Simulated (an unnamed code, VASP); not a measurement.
# AlP (honeycomb AlP, 1 layer): VASP beside the unnamed code

Wanted: the spread between two codes on one cell, functional and k mesh. The structure shown is the end of the unnamed-code relaxation below.

Calculated with the unnamed code; plane waves, with VASP 6.6.1 beside it; PBE.

### 1. Set-up

The cell holds 2 atoms: 1 P and 1 Al. Cell: a = 3.940 Å, b = 3.940 Å, c = 15.300 Å, α = 90.0°, β = 90.0°, γ = 120.0°. Vacuum lies along c.

### 2. The unnamed code: relaxation, PBE

The unnamed code runs on its default PAW (the set named soft_2) files.

This run makes the geometry at which the two programs are then compared.

input.yaml reads:

```yaml
crystal:
  lattice:
    - [3.94, 0.0, 0.0]
    - [-1.97, 3.4121400909, 0.0]
    - [0.0, 0.0, 15.3]
  atoms:
    - { symbol: P, position: [0.6666666667, 0.3333333333, 0.4901960784] }
    - { symbol: Al, position: [0.3333333333, 0.6666666667, 0.5098039216] }
kpoints:
  mp_grid: { grid: [12, 12, 1] }
hamiltonian:
  xc: pbe
scf:
  occupations: { method: fermi_dirac, width: 0.05 }
  convergence: { dr2_threshold: 1.0e-08 }
efield:
  axis: 3
  dipole_correction: true
  ramp_position: 0.97
  ramp_width: 0.04
relax:
  f_tol: 0.01
  cell: { fix: [c, alpha, beta] }
output:
  write_potential: true
  write_density: true
  volumetric_format: npy
```

Command:

```sh
$ dft run input.yaml --threads 2 --pin off --max-ram 4096MiB --backend cpu --events-out ev --progress --plain --runs-dir out
```

Numbers of over 12 decimals in the logs are rounded to 6 here.

The log of the run:

```text
Warning: relax.cell: scf.convergence.dr2_threshold = 1e-8 eV is looser than the 2e-10 eV advised for a relaxation that steers and ends on the stress (1e-10 eV for each atom of the cell: 2). What an SCF threshold leaves in a stress goes as its square root, and in the free energy as the threshold itself, and one threshold admits the most on a small cell: [figures from the program's tests cut] Set scf.convergence.dr2_threshold to 2e-10 eV or tighter. The threshold is an SCF's pass mark: one that does not reach it within its budget of iterations ends unconverged, or closes short of it on a stop that the run arms, and scf.convergence.dr2_threshold's page says what that costs each kind of run
Engine: dft, aarch64-unknown-linux-gnu
Pseudopotentials: kind: paw
Pseudopotential: P, paw, valence charge 5, recommended cutoff 420 eV (normal), P.paw
Pseudopotential: Al, paw, valence charge 3, recommended cutoff 420 eV (normal), Al.paw
Functional definition: PBE
  parameter kappa = 0.804
  parameter beta = 0.066725
  exchange = pbe_x(kappa = kappa, mu = beta*pi^2/3)
  correlation = pbe_c(beta = beta)
Crystal: 2 atoms, lattice volume = 205.691 Å³
Basis set: ecut = 420 eV, 4071 PW (Γ), exchange–correlation on 54×54×216 points (8 copies of the dense FFT grid, shifted against one another)
Bands: 8, of which v1, the nominal top of the filled ones, is band 4 counted from 1 (3 counted from 0)
Symmetry: 6 space group operations
Space group: P3m1 (ITA 156), of the structure as read, at distance tolerance 5.9e-5 Å
k-points: 19 of 144 (time reversal used)
Non-local potential: P, projectors of the file, l = 0: 2, l = 1: 2, l = 2: 2
Non-local potential: Al, projectors of the file, l = 0: 2, l = 1: 2, l = 2: 1
PAW form: soft (Blöchl's): semilocal exchange-correlation on the pseudo side does not see the compensation charge
PAW one-centre angular grid: P, 110 points (default); XC on 64 Gauss nodes
PAW one-centre angular grid: Al, 110 points (default); XC on 64 Gauss nodes
Initial density: superposition of atomic densities (neutral atoms: chi_scale 0, normalization atom), corrected by the library's trained network
Initial wavefunctions: pseudopotential atomic-orbital guess
Functional: x = pbe(κ = 0.804, μ = 0.219515), c = pbe(β = 0.066725)
SCF iter   1: F=—  HF=-1293.381907 eV  |F-HF|=—  |Δ(HF+E_count)|=         —  Δρ=1.85e-3  dr2=1.45e-2  ethr=1.77e-3  p=0.064 e·Å  D=5.63e-2 V/Å  ΔV_dip=-0.86 eV  dr2_dipole=3.99e-4  V_vac-E_F(+/−)=3.59/4.45 eV  ⟨swp⟩=8.7  Hψ=1717  notcnv=0
efield: sawtooth ramp at fractional position 0.9700 (set: `efield.ramp_position`, or a place that a band, a saddle search or an elastic batch's reference lends), width 0.0400; the density the first Hamiltonian is built on has a dipole p = 0.064 e·Å; the dipole correction subtracts the counter field D = 5.63e-2 V/Å, which shifts the + side's vacuum level by -0.86 eV against the − side's; the planar-averaged density in the ramp window peaks in size at 8.0e-5 e/Å³
preconditioner: auto → none  [insulator: Δε(μ)=2.238 eV  Ē_g=8.720 eV  σ=0.050 eV  W_gap=1.00  n_scr=6 (ndim 8)  ℏωp=7.3 eV  f_vac=0.659  D(μ)=0.00/eV (n_scr^D=0)  ε∞_Penn≈1.7]
SCF iter   2: F=—  HF=-1293.381980 eV  |F-HF|=—  |Δ(HF+E_count)|=   7.38e-5  Δρ=8.77e-4  dr2=5.69e-3  ethr=1.82e-4  p=0.049 e·Å  D=4.30e-2 V/Å  ΔV_dip=-0.66 eV  dr2_dipole=8.80e-4  V_vac-E_F(+/−)=3.82/4.48 eV  ⟨swp⟩=2.8  Hψ=452  notcnv=0
SCF iter   3: F=—  HF=-1293.381329 eV  |F-HF|=—  |Δ(HF+E_count)|=   6.51e-4  Δρ=4.16e-4  dr2=1.23e-3  ethr=7.11e-5  p=0.064 e·Å  D=5.60e-2 V/Å  ΔV_dip=-0.86 eV  dr2_dipole=2.46e-4  V_vac-E_F(+/−)=3.73/4.59 eV  ⟨swp⟩=2.1  Hψ=280  notcnv=0
SCF iter   4: F=—  HF=-1293.381329 eV  |F-HF|=—  |Δ(HF+E_count)|=   6.66e-7  Δρ=2.03e-4  dr2=1.21e-4  ethr=1.54e-5  p=0.058 e·Å  D=5.11e-2 V/Å  ΔV_dip=-0.78 eV  dr2_dipole=1.43e-6  V_vac-E_F(+/−)=3.78/4.56 eV  ⟨swp⟩=2.2  Hψ=243  notcnv=0
SCF iter   5: F=—  HF=-1293.381443 eV  |F-HF|=—  |Δ(HF+E_count)|=   1.14e-4  Δρ=6.02e-5  dr2=9.01e-6  ethr=1.51e-6  p=0.057 e·Å  D=5.05e-2 V/Å  ΔV_dip=-0.77 eV  dr2_dipole=1.31e-7  V_vac-E_F(+/−)=3.80/4.58 eV  ⟨swp⟩=2.7  Hψ=273  notcnv=0
SCF iter   6: F=—  HF=-1293.381484 eV  |F-HF|=—  |Δ(HF+E_count)|=   4.09e-5  Δρ=1.03e-5  dr2=1.96e-7  ethr=1.13e-7  p=0.057 e·Å  D=5.03e-2 V/Å  ΔV_dip=-0.77 eV  dr2_dipole=6.95e-10  V_vac-E_F(+/−)=3.81/4.58 eV  ⟨swp⟩=2.9  Hψ=241  notcnv=0
SCF iter   7: F=-1293.381485 eV  HF=-1293.381485 eV  |F-HF|=7.91e-9  |Δ(HF+E_count)|=   1.40e-6  Δρ=1.03e-6  dr2=1.96e-9  ethr=1.25e-10  p=0.057 e·Å  D=5.03e-2 V/Å  ΔV_dip=-0.77 eV  dr2_dipole=4.74e-11  V_vac-E_F(+/−)=3.81/4.58 eV  ⟨swp⟩=8.5  Hψ=1009  notcnv=0
[...]
SCF iter   4: F=—  HF=-1293.395340 eV  |F-HF|=—  |Δ(HF+E_count)|=   1.09e-4  Δρ=5.54e-5  dr2=6.45e-6  ethr=2.58e-6  p=0.008 e·Å  D=7.47e-3 V/Å  ΔV_dip=-0.11 eV  dr2_dipole=8.31e-10  V_vac-E_F(+/−)=4.14/4.26 eV  ⟨swp⟩=2.8  Hψ=248  notcnv=0
SCF iter   5: F=—  HF=-1293.395381 eV  |F-HF|=—  |Δ(HF+E_count)|=   4.14e-5  Δρ=1.43e-5  dr2=5.03e-7  ethr=8.07e-8  p=0.008 e·Å  D=7.34e-3 V/Å  ΔV_dip=-0.11 eV  dr2_dipole=2.88e-11  V_vac-E_F(+/−)=4.14/4.25 eV  ⟨swp⟩=2.1  Hψ=218  notcnv=0
SCF iter   6: F=—  HF=-1293.395382 eV  |F-HF|=—  |Δ(HF+E_count)|=   2.19e-7  Δρ=2.62e-6  dr2=1.43e-8  ethr=6.29e-9  p=0.008 e·Å  D=7.36e-3 V/Å  ΔV_dip=-0.11 eV  dr2_dipole=1.17e-10  V_vac-E_F(+/−)=4.14/4.25 eV  ⟨swp⟩=2.0  Hψ=218  notcnv=0
SCF iter   7: F=-1293.395382 eV  HF=-1293.395382 eV  |F-HF|=5.28e-10  |Δ(HF+E_count)|=   9.04e-9  Δρ=5.53e-7  dr2=3.34e-10  ethr=1.25e-10  p=0.008 e·Å  D=7.37e-3 V/Å  ΔV_dip=-0.11 eV  dr2_dipole=2.73e-12  V_vac-E_F(+/−)=4.14/4.25 eV  ⟨swp⟩=10.1  Hψ=880  notcnv=0
SCF 4 converged in 7 iterations: F = -1293.395382 eV  dr2 = 3.34e-10
  greatest PAW one-centre occupation: 0.777 electrons in one spin orbital (limit 2), on the P atom at site 0 (counted from 0), in its partial waves of l = 0
relax step   4: F+E_penalty+E_count = -1293.39538166 eV  Δ(F+E_penalty+E_count) = -2.283e-3 eV  max|allowed force component| = 6.881e-3 eV/Å  Δτ_max = 0.0586 Å  P = -0.004 GPa  Ω = 205.657 Å³  energy of the carried Pulay correction = +1.291e-6 eV  fix = [c, alpha, beta]  reactions: c +0.000 GPa  (7 SCF iters, accepted)
[...]
relax step   5: F+E_penalty+E_count = -1293.39549956 eV  Δ(F+E_penalty+E_count) = -1.179e-4 eV  max|allowed force component| = 2.495e-3 eV/Å  Δτ_max = 0.0134 Å  P = -0.009 GPa  Ω = 205.734 Å³  energy of the carried Pulay correction = -1.677e-6 eV  fix = [c, alpha, beta]  reactions: c +0.000 GPa  (6 SCF iters, accepted)
[...]
relax step   6: F+E_penalty+E_count = -1293.39550122 eV  Δ(F+E_penalty+E_count) = -1.660e-6 eV  max|allowed force component| = 2.497e-3 eV/Å  Δτ_max = 0.0000 Å  P = -0.009 GPa  Ω = 205.734 Å³  fix = [c, alpha, beta]  reactions: c -0.000 GPa  stress off target by 1.39e-2 GPa on what of the cell is left free  SCF on the basis re-selected at this cell (its energy is not comparable with the rows above)  (3 SCF iters)
basis re-selected at this cell: Δ(F+E_penalty+E_count) = -1.660e-6 eV, ΔP = +0.000 GPa vs the last step (what re-selecting the basis moved, of the pressure what is left beyond the Pulay correction that the steps carried, after the strain that the cell walked since its last selection, with what the two solves' SCF thresholds leave and, on support functions, any second-order correction that the steps lacked; it is no m [...]
SCF converged after 3 iterations
Free energy (F): -1293.395501 eV
Harris-Foulkes:  -1293.395501 eV  (|F-HF|=7.09e-11)
Internal energy: -1293.395501 eV  (E = F + TS)
E sigma→0 (E₀):  -1293.395501 eV
Fermi energy:    -2.115850 eV
Dipole field:    D = 0.002706 V/Å  (p = 0.003077 e·Å, saw-weighted, corrected)
Work function:   Φ+ = 4.1791 eV   Φ− = 4.2205 eV
Levels:          The Fermi level and band energies are counted from a zero that moves with the ramp; work functions are not
--- Per-component energies (eV) ---
  E_band       = -59.602734
  E_kinetic    = 91.441077
  E_local      = -894.354279  (includes V_loc(G=0)·N_el)
  E_nonlocal   = 44.741647
  E_hartree    = 398.917378
  E_xc         = -100.003374
  E_vxc        = -87.911645  (∫ρ·V_xc dr)
  E_paw        = -1036.882705  (= ΣΔE_a)
  E_vpaw       = -11.350986  (= ΣTr[D̂ρ^β])
  E_aug_tail   = 0.000001  (compensation charges beyond the density's cutoff)
  E_efield     = 0.000004  (sawtooth field / dipole correction)
  E_vefield    = -0.003262  (∫n·V_field dr)
  E_ewald      = 202.744749
  E_smearing   = -0.000000  (= −TS)
  E_closure    = 0.000000  (closes the sum)
  Σ components = -1293.395501   (vs F -1293.395501, Δ=0.00e0)
--- Forces (eV/Å), atoms counted from 1 ---
  atom   1  P      0.00000000     0.00000000     0.00249885
  atom   2  Al     0.00000000    -0.00000000    -0.00249522
  max |Σ_I F_I| component: 3.63e-6 eV/Å
--- Stress (GPa, compression-positive) ---
       -0.013856       0.000000      -0.000000
        0.000000      -0.013856       0.000000
       -0.000000       0.000000      -0.000102
  P = ⅓ Tr σ = -0.0093 GPa (-0.093 kbar)
--- Band table (eV; the first three rows and the last of 19) ---
  k-point 0: bands = ["-13.8490", "-5.1502", "-4.2213", "-4.2213", "-0.9552", "1.1290", "1.2759", "1.2759"]
  k-point 1: bands = ["-13.7872", "-5.0821", "-4.6904", "-4.3108", "-0.5870", "1.1233", "1.3323", "1.5177"]
  k-point 2: bands = ["-13.6071", "-5.6567", "-4.8810", "-4.5314", "-0.1834", "1.0848", "1.8926", "1.9238"]
  k-point 18: bands = ["-12.3412", "-8.3222", "-6.7488", "-3.2676", "-0.6149", "2.1340", "2.5897", "3.0443"]
--- Relaxed structure (5 steps of the walk, 5 accepted, 1 SCFs on fresh bases) ---
  F+E_penalty+E_count = -1293.39550122 eV   max|allowed force component| = 2.497e-3 eV/Å   (the final SCF, on the basis selected at the relaxed cell)
  cell:  # Å, volume = 205.7338 Å³
    - [3.940413, 0.0, 0]
    - [-1.970207, 3.412498, 0]
    - [0, 0, 15.3]
  atoms:
    - { symbol: P, position: [0.666667, 0.333333, 0.499490] }
    - { symbol: Al, position: [0.333333, 0.666667, 0.500510] }
```

Run time: 13 s. Hardware: 2 threads of Arm Neoverse V1, shared host; peak memory 0.42 GiB.

The column dr2 measures how far the density is from self-consistency, as an energy; F and HF (Harris–Foulkes) agree once it is small.

### 3. VASP: single point, PBE

The same cell, functional, mesh and smearing now go to VASP, with its own data sets.

Lines of VASP's logs that name or quote its potential files are left out.

INCAR reads:

```
SYSTEM = AlP
PREC = Accurate
ENCUT = 500
EDIFF = 1E-06
NELM = 120
ISMEAR = -1
SIGMA = 0.05
LREAL = .FALSE.
ALGO = Normal
GGA = PE
NBANDS = 10
LORBIT = 11
LWAVE = .FALSE.
LCHARG = .FALSE.
ISIF = 2
LDIPOL = .TRUE.
IDIPOL = 3
DIPOL = 0.5 0.5 0.5
LVHAR = .TRUE.
LASPH = .TRUE.
GGA_COMPAT = .FALSE.
EFERMI = MIDGAP
NELMDL = -8
```

POSCAR reads:

```
AlP
1.0
    3.9404133267      0.0000000000      0.0000000000
   -1.9702066634      3.4124980424      0.0000000000
    0.0000000000      0.0000000000     15.3000000000
P Al
1 1
Direct
    0.6666666667      0.3333333333      0.4994900118
    0.3333333333      0.6666666667      0.5005099882
```

KPOINTS reads:

```
Automatic mesh
0
Gamma
12 12 1
0 0 0
```

The projector-augmented-wave data sets are P and Al (PBE family, release 64).

Command:

```sh
$ mpirun -np 1 vasp_std
```

The log of the run:

```text
[banner, memory and clock lines left out]
running    1 mpi-ranks, on    1 nodes
 distrk:  each k-point on    1 cores,    1 groups
 distr:  one band on    1 cores,    1 groups

 POSCAR found type information on POSCAR P Al
 POSCAR found :  2 types and       2 ions
 LDA part: xc-table for (Slater+PW92), standard interpolation
 POSCAR, INCAR and KPOINTS ok, starting setup
 FFT: planning ... GRIDC
 FFT: planning ... GRID_SOFT
 FFT: planning ... GRID
 WAVECAR not read
 entering main loop
       N       E                     dE             d eps       ncg     rms          rms(c)
DAV:   1     0.378777248178E+02    0.37878E+02   -0.23364E+03   380   0.501E+02
DAV:   2    -0.598490424737E+01   -0.43863E+02   -0.41818E+02   538   0.867E+01
DAV:   3    -0.991825844947E+01   -0.39334E+01   -0.39228E+01   514   0.313E+01
DAV:   4    -0.100031551714E+02   -0.84897E-01   -0.84880E-01   574   0.526E+00
DAV:   5    -0.100035829611E+02   -0.42779E-03   -0.42777E-03   576   0.426E-01
DAV:   6    -0.100035941599E+02   -0.11199E-04   -0.11199E-04   594   0.525E-02
DAV:   7    -0.100035942818E+02   -0.12191E-06   -0.12197E-06   602   0.549E-03
DAV:   8    -0.100035942837E+02   -0.18811E-08   -0.18026E-08   552   0.642E-04    0.462E+00
DAV:   9    -0.942415269770E+01    0.57944E+00   -0.14410E+00   464   0.428E+00    0.288E+00
DAV:  10    -0.934171329387E+01    0.82439E-01   -0.40195E-01   556   0.245E+00    0.152E+00
DAV:  11    -0.933213345565E+01    0.95798E-02   -0.47944E-02   558   0.102E+00    0.506E-01
DAV:  12    -0.933204221097E+01    0.91245E-04   -0.36013E-03   448   0.278E-01    0.155E-01
DAV:  13    -0.933056255651E+01    0.14797E-02   -0.20620E-03   538   0.186E-01    0.702E-02
DAV:  14    -0.933059988182E+01   -0.37325E-04   -0.11942E-04   476   0.498E-02    0.302E-02
DAV:  15    -0.933069328770E+01   -0.93406E-04   -0.52788E-04   428   0.909E-02    0.227E-02
DAV:  16    -0.933087378900E+01   -0.18050E-03   -0.68337E-05   502   0.391E-02    0.122E-02
DAV:  17    -0.933111343045E+01   -0.23964E-03   -0.52381E-05   468   0.269E-02    0.605E-03
DAV:  18    -0.933123062107E+01   -0.11719E-03   -0.41420E-06   508   0.767E-03    0.508E-03
DAV:  19    -0.933144623811E+01   -0.21562E-03   -0.24054E-05   454   0.142E-02    0.344E-03
DAV:  20    -0.933147946434E+01   -0.33226E-04   -0.25614E-06   562   0.520E-03    0.178E-03
DAV:  21    -0.933149654417E+01   -0.17080E-04   -0.12738E-06   450   0.325E-03    0.474E-04
DAV:  22    -0.933150010552E+01   -0.35613E-05   -0.14471E-07   528   0.119E-03    0.378E-04
DAV:  23    -0.933150178796E+01   -0.16824E-05   -0.96464E-08   424   0.765E-04    0.143E-04
DAV:  24    -0.933150187769E+01   -0.89731E-07   -0.18262E-09   572   0.148E-04
   1 F= -.93315019E+01 E0= -.93315019E+01  d E =-.123483E-10
```

Parts of OUTCAR (step 3):

```text
ion  position               nearest neighbor table
   1  0.667  0.333  0.499-   2 2.28   2 2.28   2 2.28
   2  0.333  0.667  0.501-   1 2.28   1 2.28   1 2.28

  LATTYP: Found a hexagonal cell.
 ALAT       =     3.9404133267
 C/A-ratio  =     3.8828414005

 Subroutine GETGRP returns: Found  6 space group operations
 (whereof  6 operations were pure point group operations)

The static configuration has the point symmetry C_3v.

 Found     19 irreducible k-points:

   k-points           NKPTS =     19   k-points in BZ     NKDIM =     19   number of bands    NBANDS=     10

   dimension x,y,z NGX =    30 NGY =   30 NGZ =  112
   dimension x,y,z NGXF=    60 NGYF=   60 NGZF=  224

   ENCUT  =  500.0 eV  36.75 Ry    6.06 a.u.   7.18  7.18 27.90*2*pi/ulx,y,z

   NELECT =       8.0000    total number of electrons

 k-points in reciprocal lattice and weights: Automatic mesh
   0.00000000  0.00000000  0.00000000       0.007
   0.08333333 -0.00000000  0.00000000       0.042
   0.16666667 -0.00000000  0.00000000       0.042
   0.25000000  0.00000000  0.00000000       0.042
   0.33333333 -0.00000000  0.00000000       0.042
   0.41666667  0.00000000  0.00000000       0.042
   0.50000000  0.00000000  0.00000000       0.021
   0.08333333  0.08333333  0.00000000       0.042
   0.16666667  0.08333333  0.00000000       0.083
[...]
0.33333333  0.25000000  0.00000000       0.083
   0.33333333  0.33333333  0.00000000       0.014

 dipolmoment           0.000000      0.000000     -0.003056 electrons x Angstroem

 average (electrostatic) potential at core
       1 -90.5073       2 -83.4444

 E-fermi :  -2.2044

 k-point     1 :       0.0000    0.0000    0.0000
  band No.  band energies     occupation
      1     -13.9409      2.00000
      2      -5.2457      2.00000
      3      -4.3054      2.00000
      4      -4.3054      2.00000
      5      -1.0461      0.00000
      6       1.0404      0.00000
      7       1.1927      0.00000
      8       1.1927      0.00000
      9       1.7731      0.00000
    ...

 k-point     2 :       0.0833   -0.0000    0.0000
  band No.  band energies     occupation
      1     -13.8790      2.00000
      2      -5.1776      2.00000
      3      -4.7758      2.00000
      4      -4.3953      2.00000
      5      -0.6769      0.00000
      6       1.0377      0.00000
      7       1.2460      0.00000
      8       1.4357      0.00000
      9       1.8198      0.00000
    ...

 k-point     3 :       0.1667   -0.0000    0.0000
  band No.  band energies     occupation
      1     -13.6989      2.00000
      2      -5.7437      2.00000
      3      -4.9765      2.00000
      4      -4.6166      2.00000
      5      -0.2726      0.00000
      6       0.9988      0.00000
      7       1.8033      0.00000
      8       1.8368      0.00000
      9       2.1157      0.00000
    ...

  Total       -0.0551742     -0.0551742     -0.0046040      0.0000000      0.0000000      0.0000000
  in kB       -0.4296763     -0.4296763     -0.0358546      0.0000000      0.0000000      0.0000000
  external PRESSURE =      -0.2984024 kB  Pullay stress =       0.0000000 kB

  energy-cutoff  :      500.00
  volume of cell :      205.73
      direct lattice vectors                 reciprocal lattice vectors
     3.940413327  0.000000000  0.000000000     0.253780484  0.146520231  0.000000000
    -1.970206663  3.412498042  0.000000000     0.000000000  0.293040461  0.000000000
     0.000000000  0.000000000 15.300000000     0.000000000  0.000000000  0.065359477

 POSITION                                       TOTAL-FORCE (eV/Angst)
 -----------------------------------------------------------------------------------
      1.97021      1.13750      7.64220        -0.000000      0.000000      0.002447
     -0.00000      2.27500      7.65780         0.000000     -0.000000     -0.002447
 -----------------------------------------------------------------------------------
    total drift:                               -0.000000      0.000000      0.000022

  FREE ENERGIE OF THE ION-ELECTRON SYSTEM (eV)
  ---------------------------------------------------
  free  energy   TOTEN  =        -9.3315018777 eV

  energy  without entropy=       -9.3315018777  energy(sigma->0) =       -9.33150188

 vacuum level on the upper side and lower side of the slab         1.971         2.012

 total charge
# of ion       s       p       d       tot
------------------------------------------
    1        1.004   1.591   0.000   2.595
    2        0.413   0.370   0.000   0.783
--------------------------------------------------
tot          1.417   1.961   0.000   3.378

[... 3 further parts left out ...]
```

### 4. Side by side

Known differences besides the potentials themselves: the cutoff is 420 eV in the unnamed code and 500 eV in VASP; the unnamed code's pressure holds a Pulay correction, VASP's none. Total energies have different zeros and are not compared.

Both answers:

```
              quantity  unnamed  VASP  difference
        pressure (GPa)   -0.01  -0.03       +0.02
gap on the k mesh (eV)   2.312  2.317      -0.004
```

A gap on the mesh is an upper bound, since the band edges may lie between its points. Where the cell holds vacuum, a pressure given here is an average over it and none of the material.

### 5. Results

- difference in gap on the k mesh (single point, PBE): -0.0043 eV

The difference in gap on the k mesh is -0.0043 eV (single point, PBE), within the 0.08 eV picked in this series as the mark of a large difference. 1 further pair of this series is not shown here. How closely two codes agree says nothing of how well the functional describes the real material.

[Lines on the potential files, build, host, timing and source positions are cut from VASP's logs without a mark.]

[Logs are printed without paths, hosts, clocks, repeated set-up lines and the standing remarks that a program may print on its own settings, such as how far it seeks lower states.]

[Hosts, paths, dates, database ids (printed as entryN), source tags and the programs' standing remarks are cut or masked in the printed files.]

[VASP runs that did not converge can be left out without a line of their own.]
